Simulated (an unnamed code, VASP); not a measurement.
# WSe2 in two plane-wave programs

Aim: how closely do two programs agree when they are given the same cell, functional and k mesh? Of the first pair: The structure shown is the start of the unnamed-code relaxation below; VASP solves that cell, so the two are compared at the walk's first step.

Calculated with the unnamed code; plane waves, with VASP 6.6.1 beside it; PBE.

## 1. Starting point

The cell holds 36 atoms: 12 W and 24 Se. Its edges and angles: a = 11.501 Å, b = 11.501 Å, c = 33.900 Å, α = 90.0°, β = 90.0°, γ = 120.0°. It derives from WSe2. Vacuum lies along c.

## 2. The unnamed code: relaxation, PBE

The unnamed code runs on its PAW soft_1 files.

The two programs are compared at the cell with which this relaxation starts, whose forces are those of its first step.

input.yaml

```yaml
crystal:
  lattice:
    - [9.96, 5.7504086811, 0.0]
    - [-9.96, 5.7504086811, 0.0]
    - [0.0, 0.0, 33.9]
  atoms:
    - { symbol: W, position: [0.8333333333, 0.0, 0.5] }
    - { symbol: W, position: [0.0, 0.3333333333, 0.5] }
    - { symbol: W, position: [0.1666666667, 0.6666666667, 0.5] }
    - { symbol: W, position: [0.3333333333, 0.0, 0.5] }
    - { symbol: W, position: [0.5, 0.3333333333, 0.5] }
    - { symbol: W, position: [0.6666666667, 0.6666666667, 0.5] }
    - { symbol: W, position: [0.0, 0.8333333333, 0.5] }
    - { symbol: W, position: [0.1666666667, 0.1666666667, 0.5] }
    - { symbol: W, position: [0.3333333333, 0.5, 0.5] }
    - { symbol: W, position: [0.5, 0.8333333333, 0.5] }
    - { symbol: W, position: [0.6666666667, 0.1666666667, 0.5] }
    - { symbol: W, position: [0.8333333333, 0.5, 0.5] }
    - { symbol: Se, position: [0.8333333333, 0.8333333333, 0.5492625369] }
    - { symbol: Se, position: [0.0, 0.1666666667, 0.5492625369] }
    - { symbol: Se, position: [0.1666666667, 0.5, 0.5492625369] }
    - { symbol: Se, position: [0.3333333333, 0.8333333333, 0.5492625369] }
    - { symbol: Se, position: [0.5, 0.1666666667, 0.5492625369] }
    - { symbol: Se, position: [0.6666666667, 0.5, 0.5492625369] }
    - { symbol: Se, position: [0.0, 0.6666666667, 0.5492625369] }
    - { symbol: Se, position: [0.1666666667, 0.0, 0.5492625369] }
    - { symbol: Se, position: [0.3333333333, 0.3333333333, 0.5492625369] }
    - { symbol: Se, position: [0.5, 0.6666666667, 0.5492625369] }
    - { symbol: Se, position: [0.6666666667, 0.0, 0.5492625369] }
    - { symbol: Se, position: [0.8333333333, 0.3333333333, 0.5492625369] }
    - { symbol: Se, position: [0.8333333333, 0.8333333333, 0.4507374631] }
    - { symbol: Se, position: [0.0, 0.1666666667, 0.4507374631] }
    - { symbol: Se, position: [0.1666666667, 0.5, 0.4507374631] }
    - { symbol: Se, position: [0.3333333333, 0.8333333333, 0.4507374631] }
    - { symbol: Se, position: [0.5, 0.1666666667, 0.4507374631] }
    - { symbol: Se, position: [0.6666666667, 0.5, 0.4507374631] }
    - { symbol: Se, position: [0.0, 0.6666666667, 0.4507374631] }
    - { symbol: Se, position: [0.1666666667, 0.0, 0.4507374631] }
    - { symbol: Se, position: [0.3333333333, 0.3333333333, 0.4507374631] }
    - { symbol: Se, position: [0.5, 0.6666666667, 0.4507374631] }
    - { symbol: Se, position: [0.6666666667, 0.0, 0.4507374631] }
    - { symbol: Se, position: [0.8333333333, 0.3333333333, 0.4507374631] }
  periodic: [true, true, false]
kpoints:
  mp_grid: { grid: [3, 3, 1] }
hamiltonian:
  xc: pbe
  pseudopotentials: { kind: paw, paw: { folder: soft_1 } }
scf:
  occupations: { method: fermi_dirac, width: 0.02 }
relax:
  f_tol: 0.02
  max_steps: 100
  cell: {}
```

Launch:

```
$ dft run input.yaml --threads 3 --pin off --max-ram 92160MiB --backend cuda --events-out ev --progress --plain --runs-dir out --devices 1 --max-vram 13GiB
```

Numbers of over 12 decimals in the logs are rounded to 6 here.

The program printed:

```text
GPUs: using 1 of 1 available (devices: 1).
Engine: dft, x86_64-unknown-linux-gnu
Pseudopotentials: kind: paw
Pseudopotential: W, paw, valence charge 14, recommended cutoff 420 eV (normal), soft_1/W.paw
Pseudopotential: Se, paw, valence charge 16, recommended cutoff 420 eV (normal), soft_1/Se.paw
Functional definition: PBE
  parameter kappa = 0.804
  parameter beta = 0.066725
  exchange = pbe_x(kappa = kappa, mu = beta*pi^2/3)
  correlation = pbe_c(beta = beta)
GPU FFT provider: cuFFT
GPU libraries: cuBLAS 13.8.2, cuFFT 12.4.0, cuSOLVER 12.3.4
Crystal: 36 atoms, lattice volume = 3883.182 Å³
Basis set: ecut = 420 eV, 75875 PW (Γ), exchange–correlation on 160×160×480 points (8 copies of the dense FFT grid, shifted against one another)
Bands: 332, of which v1, the nominal top of the filled ones, is band 276 counted from 1 (275 counted from 0)
Symmetry: 144 space group operations
Space group: P-6m2 (ITA 187), of the structure as read, at distance tolerance 1.6e-4 Å
k-points: 3 of 9 (time reversal used)
Non-local potential: W, projectors of the file, l = 0: 3, l = 1: 2, l = 2: 2, l = 3: 1
Non-local potential: Se, projectors of the file, l = 0: 2, l = 1: 2, l = 2: 3, l = 3: 1
PAW form: soft (Blöchl's): semilocal exchange-correlation on the pseudo side does not see the compensation charge
PAW one-centre angular grid: W, 590 points (default); XC on 64 Gauss nodes
PAW one-centre angular grid: Se, 590 points (default); XC on 64 Gauss nodes
Initial density: superposition of atomic densities (neutral atoms: chi_scale 0, normalization atom)
Initial wavefunctions: pseudopotential atomic-orbital guess
GPU buffer pool allocated for 1536000 grid points (all kernels)
GPU transforms: local potential and band sums: pruned to the plane-wave sphere, on 80×80×225
Functional: x = pbe(κ = 0.804, μ = 0.219515), c = pbe(β = 0.066725)
iter 1 solved again at ethr=2.20e-3 eV; its pass at ethr=3.10e-3 eV (dr2=1.21e1 eV) is discarded
SCF iter   1: F=—  HF=-255912.724048 eV  |F-HF|=—  |Δ(HF+E_count)|=         —  Δρ=1.50e-2  dr2=1.22e1  ethr=2.20e-3  ⟨swp⟩=4.0  Hψ=6504  notcnv=0  defer=2
preconditioner: auto → Resta (q_TF=auto, 1.971 Å⁻¹)  ε∞=2.0  [insulator: Δε(μ)=1.462 eV  Ē_g=8.758 eV  σ=0.020 eV  W_gap=1.00  n_scr=512 (ndim 8)  ℏωp=8.8 eV  f_vac=0.784  D(μ)=0.00/eV (n_scr^D=0)  ε∞_Penn≈2.0  vacuum switching on, ρ_ref=5.6e-3 e/Å³]
SCF iter   2: F=—  HF=-255909.643937 eV  |F-HF|=—  |Δ(HF+E_count)|=    3.08e0  Δρ=7.34e-3  dr2=1.62e0  ethr=2.20e-3  ⟨swp⟩=5.0  Hψ=2249  notcnv=0  defer=27
SCF iter   3: F=—  HF=-255909.475272 eV  |F-HF|=—  |Δ(HF+E_count)|=   1.69e-1  Δρ=3.24e-3  dr2=1.38e0  ethr=2.93e-4  ⟨swp⟩=4.0  Hψ=1820  notcnv=0  defer=137
SCF iter   4: F=—  HF=-255909.312611 eV  |F-HF|=—  |Δ(HF+E_count)|=   1.63e-1  Δρ=1.61e-3  dr2=2.02e-1  ethr=2.50e-4  ⟨swp⟩=3.0  Hψ=1314  notcnv=0  defer=137
SCF iter   5: F=—  HF=-255909.296691 eV  |F-HF|=—  |Δ(HF+E_count)|=   1.59e-2  Δρ=4.60e-4  dr2=1.24e-2  ethr=3.65e-5  ⟨swp⟩=3.0  Hψ=1391  notcnv=0  defer=137
SCF iter   6: F=—  HF=-255909.298257 eV  |F-HF|=—  |Δ(HF+E_count)|=   1.57e-3  Δρ=1.08e-4  dr2=2.23e-4  ethr=2.24e-6  ⟨swp⟩=3.0  Hψ=1678  notcnv=0  defer=137
SCF iter   7: F=—  HF=-255909.295289 eV  |F-HF|=—  |Δ(HF+E_count)|=   2.97e-3  Δρ=3.45e-5  dr2=1.73e-5  ethr=4.03e-8  ⟨swp⟩=3.3  Hψ=1988  notcnv=0  defer=137
SCF iter   8: F=—  HF=-255909.297218 eV  |F-HF|=—  |Δ(HF+E_count)|=   1.93e-3  Δρ=1.06e-5  dr2=2.18e-6  ethr=3.14e-9  ⟨swp⟩=3.3  Hψ=2075  notcnv=0  defer=137
SCF iter   9: F=—  HF=-255909.297217 eV  |F-HF|=—  |Δ(HF+E_count)|=   8.89e-7  Δρ=2.60e-6  dr2=1.59e-7  ethr=3.95e-10  ⟨swp⟩=3.7  Hψ=2012  notcnv=0  defer=137
SCF iter  10: F=-255909.297217 eV  HF=-255909.297217 eV  |F-HF|=1.19e-8  |Δ(HF+E_count)|=   4.70e-8  Δρ=6.93e-7  dr2=1.47e-8  ethr=1.81e-11  ⟨swp⟩=6.0  Hψ=3996  notcnv=0
SCF 1 converged in 10 iterations: F = -255909.297217 eV  dr2 = 1.47e-8
  greatest PAW one-centre occupation: 1.000 electrons in one spin orbital (limit 2), on the Se atom at site 35 (counted from 0), in its partial waves of l = 2
relax step   1: F+E_penalty+E_count = -255909.29721731 eV  Δ(F+E_penalty+E_count) = +0.000e0 eV  max|allowed force component| = 1.421e-1 eV/Å  Δτ_max = 0.0000 Å  P = +0.300 N/m  Ω = 3883.182 Å³  fix = [c, alpha, beta]  reactions: c +0.000 N/m  (10 SCF iters, dr2 threshold 1.00e-7 eV, accepted)
GPU FFT provider: cuFFT
GPU libraries: cuBLAS 13.8.2, cuFFT 12.4.0, cuSOLVER 12.3.4
Crystal: 36 atoms, lattice volume = 3867.568 Å³
Basis set: ecut = 420 eV, 75623 PW (Γ), exchange–correlation on 160×160×480 points (8 copies of the dense FFT grid, shifted against one another)
Initial density: handed on by an earlier stage of this run
Initial wavefunctions: those handed on with the density
GPU buffer pool allocated for 1536000 grid points (all kernels)
GPU transforms: local potential and band sums: pruned to the plane-wave sphere, on 80×80×225
iter 1 solved again at ethr=5.45e-6 eV; its pass at ethr=3.10e-3 eV (dr2=3.01e-2 eV) is discarded
[...]
k-point 2: bands = [... 272 lower, -5.6098, -5.6098, -5.6098, -5.6098, -3.0086, -3.0086, -3.0086, -2.9590, ... 52 higher]
  ° read free of the cell's end (the report's vacuum.weakly_bound_levels)
--- Relaxed structure (3 steps of the walk, 2 accepted, 1 SCFs on fresh bases) ---
  F+E_penalty+E_count = -255909.31127043 eV   max|allowed force component| = 3.553e-3 eV/Å   (the final SCF, on the basis selected at the relaxed cell)
  cell:  # Å, volume = 3884.8594 Å³
    - [9.962151, 5.751651, 0]
    - [-9.962151, 5.751651, 0]
    - [0, 0, 33.9]
  atoms:
    - { symbol: W, position: [0.833333, 1.1102230246251565e-16, 0.5] }
    - { symbol: W, position: [-2.7755575615628914e-17, 0.333333, 0.5] }
    - { symbol: W, position: [0.166667, 0.666667, 0.5] }
    - { symbol: W, position: [0.333333, -2.7755575615628914e-17, 0.5] }
    - { symbol: W, position: [0.5, 0.333333, 0.5] }
    - { symbol: W, position: [0.666667, 0.666667, 0.5] }
    - { symbol: W, position: [1.1102230246251565e-16, 0.833333, 0.5] }
    - { symbol: W, position: [0.166667, 0.166667, 0.5] }
    - { symbol: W, position: [0.333333, 0.5, 0.5] }
    - { symbol: W, position: [0.5, 0.833333, 0.5] }
    - { symbol: W, position: [0.666667, 0.166667, 0.5] }
    - { symbol: W, position: [0.833333, 0.5, 0.5] }
    - { symbol: Se, position: [0.833333, 0.833333, 0.549505] }
    - { symbol: Se, position: [0, 0.166667, 0.549505] }
    - { symbol: Se, position: [0.166667, 0.5, 0.549505] }
    - { symbol: Se, position: [0.333333, 0.833333, 0.549505] }
    - { symbol: Se, position: [0.5, 0.166667, 0.549505] }
    - { symbol: Se, position: [0.666667, 0.5, 0.549505] }
    - { symbol: Se, position: [-5.551115123125783e-17, 0.666667, 0.549505] }
    - { symbol: Se, position: [0.166667, 0, 0.549505] }
    - { symbol: Se, position: [0.333333, 0.333333, 0.549505] }
    - { symbol: Se, position: [0.5, 0.666667, 0.549505] }
    - { symbol: Se, position: [0.666667, -5.551115123125783e-17, 0.549505] }
    - { symbol: Se, position: [0.833333, 0.333333, 0.549505] }
    - { symbol: Se, position: [0.833333, 0.833333, 0.450495] }
    - { symbol: Se, position: [0, 0.166667, 0.450495] }
    - { symbol: Se, position: [0.166667, 0.5, 0.450495] }
    - { symbol: Se, position: [0.333333, 0.833333, 0.450495] }
    - { symbol: Se, position: [0.5, 0.166667, 0.450495] }
    - { symbol: Se, position: [0.666667, 0.5, 0.450495] }
    - { symbol: Se, position: [-5.551115123125783e-17, 0.666667, 0.450495] }
    - { symbol: Se, position: [0.166667, 0, 0.450495] }
    - { symbol: Se, position: [0.333333, 0.333333, 0.450495] }
    - { symbol: Se, position: [0.5, 0.666667, 0.450495] }
    - { symbol: Se, position: [0.666667, -5.551115123125783e-17, 0.450495] }
    - { symbol: Se, position: [0.833333, 0.333333, 0.450495] }
```

Elapsed: 34 s, on 1 × NVIDIA H100 80GB HBM3 (shared by up to 6 runs) with 3 threads of AMD EPYC 7R13 (Zen 3), shared host; peak memory 2 GiB.

## 3. VASP: single point, PBE, start cell, pair 1

The same cell, functional, mesh and smearing now go to VASP, with its own data sets.

Lines of VASP's logs that name or quote its potential files are left out.

INCAR

```
SYSTEM = WSe2
PREC = Accurate
ENCUT = 520
EDIFF = 1E-06
NELM = 120
ISMEAR = -1
SIGMA = 0.02
LREAL = Auto
ALGO = Normal
GGA = PE
NBANDS = 136
LASPH = .TRUE.
LORBIT = 11
LWAVE = .FALSE.
LCHARG = .FALSE.
ISIF = 2
LDIPOL = .TRUE.
IDIPOL = 3
DIPOL = 0.5 0.5 0.5
LVHAR = .TRUE.
GGA_COMPAT = .FALSE.
EFERMI = MIDGAP
NELMDL = -8
KPAR = 2
```

POSCAR

```
WSe2
1.0
    9.9600000000      5.7504090000      0.0000000000
   -9.9600000000      5.7504090000      0.0000000000
    0.0000000000      0.0000000000     33.9000000000
W Se
12 24
Direct
    0.8333333116      0.9999999783      0.5000000000
    0.9999999783      0.3333333116      0.5000000000
    0.1666666449      0.6666666449      0.5000000000
    0.3333333116      0.9999999783      0.5000000000
    0.4999999783      0.3333333116      0.5000000000
    0.6666666449      0.6666666449      0.5000000000
    0.9999999783      0.8333333116      0.5000000000
    0.1666666449      0.1666666449      0.5000000000
    0.3333333116      0.4999999783      0.5000000000
    0.4999999783      0.8333333116      0.5000000000
    0.6666666449      0.1666666449      0.5000000000
    0.8333333116      0.4999999783      0.5000000000
    0.8333333116      0.8333333116      0.5492625369
    0.9999999783      0.1666666449      0.5492625369
    0.1666666449      0.4999999783      0.5492625369
    0.3333333116      0.8333333116      0.5492625369
    0.4999999783      0.1666666449      0.5492625369
    0.6666666449      0.4999999783      0.5492625369
    0.9999999783      0.6666666449      0.5492625369
    0.1666666449      0.9999999783      0.5492625369
    0.3333333116      0.3333333116      0.5492625369
    0.4999999783      0.6666666449      0.5492625369
    0.6666666449      0.9999999783      0.5492625369
    0.8333333116      0.3333333116      0.5492625369
    0.8333333116      0.8333333116      0.4507374631
    0.9999999783      0.1666666449      0.4507374631
    0.1666666449      0.4999999783      0.4507374631
    0.3333333116      0.8333333116      0.4507374631
    0.4999999783      0.1666666449      0.4507374631
    0.6666666449      0.4999999783      0.4507374631
    0.9999999783      0.6666666449      0.4507374631
    0.1666666449      0.9999999783      0.4507374631
    0.3333333116      0.3333333116      0.4507374631
    0.4999999783      0.6666666449      0.4507374631
    0.6666666449      0.9999999783      0.4507374631
    0.8333333116      0.3333333116      0.4507374631
```

KPOINTS

```
Automatic mesh
0
Gamma
3 3 1
0 0 0
```

The projector-augmented-wave data sets are W and Se (PBE family, release 64).

Launch:

```
$ mpirun -np 4 vasp_std
```

The program printed:

```text
[banner, memory and clock lines left out]
running    4 mpi-ranks, on    1 nodes
[...]
LDA part: xc-table for (Slater+PW92), standard interpolation
 POSCAR, INCAR and KPOINTS ok, starting setup
[...]
entering main loop
       N       E                     dE             d eps       ncg     rms          rms(c)
DAV:   1     0.180903940343E+04    0.18090E+04   -0.63791E+04   832   0.111E+03
DAV:   2     0.115442592846E+03   -0.16936E+04   -0.16161E+04  1280   0.205E+02
DAV:   3    -0.256347015987E+03   -0.37179E+03   -0.37000E+03  1008   0.105E+02
DAV:   4    -0.272354084204E+03   -0.16007E+02   -0.15843E+02   984   0.266E+01
[...]
DAV:  26    -0.260119511808E+03   -0.40746E-05    0.17783E-09   624   0.886E-04    0.885E-04
DAV:  27    -0.260119514032E+03   -0.22235E-05    0.76329E-08   608   0.768E-04    0.830E-04
DAV:  28    -0.260119514683E+03   -0.65168E-06    0.17644E-07   552   0.486E-04
   1 F= -.26011951E+03 E0= -.26011951E+03  d E =-.100983E-16
```

Hardware: 4 MPI ranks of Intel Xeon Platinum 8259CL at 2.50GHz (Skylake/Cascade Lake), shared host.

OUTCAR, selected parts (step 3):

```text
  Total        0.2167716      0.2167717      3.9104827      0.0000000     -0.0000000      0.0000000
  in kB        0.0894387      0.0894387      1.6134414      0.0000000     -0.0000000      0.0000000
  external PRESSURE =       0.5974396 kB  Pullay stress =       0.0000000 kB

 POSITION                                       TOTAL-FORCE (eV/Angst)
 -----------------------------------------------------------------------------------
     -1.66000     10.54242     16.95000         0.000000      0.000000     -0.000000
      6.64000      7.66721     16.95000         0.000000      0.000000     -0.000000
     -4.98000      4.79201     16.95000         0.000000      0.000000     -0.000000
     -6.64000      7.66721     16.95000         0.000000      0.000000     -0.000000
      1.66000      4.79201     16.95000         0.000000      0.000000     -0.000000
      0.00000      7.66721     16.95000         0.000000      0.000000     -0.000000
      1.66000     10.54242     16.95000         0.000000      0.000000     -0.000000
      0.00000      1.91680     16.95000         0.000000      0.000000     -0.000000
     -1.66000      4.79201     16.95000         0.000000      0.000000     -0.000000
     -3.32000      7.66721     16.95000         0.000000      0.000000     -0.000000
      4.98000      4.79201     16.95000         0.000000      0.000000     -0.000000
      3.32000      7.66721     16.95000         0.000000      0.000000     -0.000000
      0.00000      9.58401     18.62000        -0.000000     -0.000000      0.102379
      8.30000      6.70881     18.62000        -0.000000     -0.000000      0.102379
[...]
-----------------------------------------------------------------------------------
    total drift:                                0.000000      0.002216      0.000000

  FREE ENERGIE OF THE ION-ELECTRON SYSTEM (eV)
  ---------------------------------------------------
  free  energy   TOTEN  =      -260.1195146834 eV

  energy  without entropy=     -260.1195146834  energy(sigma->0) =     -260.11951468

[... 3 further parts left out ...]
[key lines of the parts left out:]
E-fermi :  -2.4542
```

## 4. Comparison

Known differences besides the potentials themselves: the unnamed code cuts the interaction across the vacuum, VASP repeats the sheet with a dipole correction (LDIPOL); the data sets hold 552 valence electrons in the unnamed code (on its PAW soft_1 files) and 216 in VASP; the cutoff is 420 eV in the unnamed code and 520 eV in VASP (PREC = Accurate, projectors in real space). Total energies have different zeros and are not compared.

Forces on 7 of the 36 atoms, those with the largest forces and the largest differences (eV/Å; atoms numbered as in POSCAR):

| atom | unnamed code x, y, z | VASP x, y, z |
| --- | --- | --- |
| Se13 | 0.000, 0.000, 0.142 | 0.000, 0.000, 0.102 |
| Se14 | 0.000, 0.000, 0.142 | 0.000, 0.000, 0.102 |
| Se15 | 0.000, 0.000, 0.142 | 0.000, 0.000, 0.102 |
| Se16 | 0.000, 0.000, 0.142 | 0.000, 0.000, 0.102 |
| Se26 | 0.000, 0.000, -0.142 | 0.000, 0.000, -0.102 |
| Se27 | 0.000, 0.000, -0.142 | 0.000, 0.000, -0.102 |
| Se28 | 0.000, 0.000, -0.142 | 0.000, 0.000, -0.102 |

The forces differ by 19 meV/Å r.m.s., which is 38.8 % of the r.m.s. force of 0.048 eV/Å (both taken over all components). Where the cell holds vacuum, a pressure given here is an average over it and none of the material.

## 5. The unnamed code: relaxation, PBE

This run makes the geometry at which the two programs are then compared.

The structure compared here is the end of the unnamed-code relaxation.

This is the run of step 2 again, met here at its other cell.

[end of part 1 of 2]

[Lines on the potential files, build, host, timing and source positions are cut from VASP's logs without a mark.]

[Logs are printed without paths, hosts, clocks, repeated set-up lines and the standing remarks that a program may print on its own settings, such as how far it seeks lower states.]

[Hosts, paths, dates, database ids (printed as entryN), source tags and the programs' standing remarks are cut or masked in the printed files.]

[VASP runs that did not converge can be left out without a line of their own.]
